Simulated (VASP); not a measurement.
HgSe (zinc blende) is relaxed at rising pressure, each step from the one before. Symmetry mostly holds the structure type, and other phases were not tried. The mesh follows the cell, and a change of mesh leaves a small step in the series.

Given:

```cif
data_Hg4Se4
_chemical_formula_sum 'Hg4 Se4'
_space_group_name_H-M_alt 'F-43m'
_space_group_IT_number 216
_space_group_name_Hall 'F -4 2 3'
_cell_length_a 6.14339
_cell_length_b 6.14339
_cell_length_c 6.14339
_cell_angle_alpha 90.000
_cell_angle_beta 90.000
_cell_angle_gamma 90.000
loop_
_atom_site_label
_atom_site_type_symbol
_atom_site_symmetry_multiplicity
_atom_site_Wyckoff_symbol
_atom_site_fract_x
_atom_site_fract_y
_atom_site_fract_z
_atom_site_occupancy
Hg1 Hg 4 a 0.00000 0.00000 0.00000 1
Se1 Se 4 d 0.75000 0.75000 0.75000 1
```
(The calculation used a cell of 2 atoms; values per cell refer to that cell.)

Computed with PBEsol GGA, VASP's PBE PAW potentials (set 64) (plane waves; VASP 6.6.1). Numerical set-up: 500 eV cut-off, 10×10×10 Γ-centred mesh, first-order Methfessel-Paxton smearing of 0.10 eV, potentials Hg Se.

Unless said otherwise, spin-orbit coupling is left out, though it shifts the bands of the heavy elements here.

| P (GPa) | V (Å³/atom) | H − H(0) (eV/atom) | space group | gap on the mesh (eV) | k-mesh |
|---|---|---|---|---|---|
| 0 | 28.98 | 0.000 | F-43m | 0.00 | 10×10×10 |
| 5 | 26.80 | 0.868 | F-43m | 0.00 | 11×11×11 |
| 10 | 25.30 | 1.680 | F-43m | 0.00 | 11×11×11 |
| 20 | 23.25 | 3.190 | F-43m | 0.00 | 11×11×11 |
| 30 | 21.83 | 4.594 | F-43m | 0.00 | 11×11×11 |
| 45 | 20.30 | 6.562 | F-43m | 0.00 | 12×12×12 |

Pressures at which the relaxation failed are left out.

The compound is HgSe in the zinc blende structure.
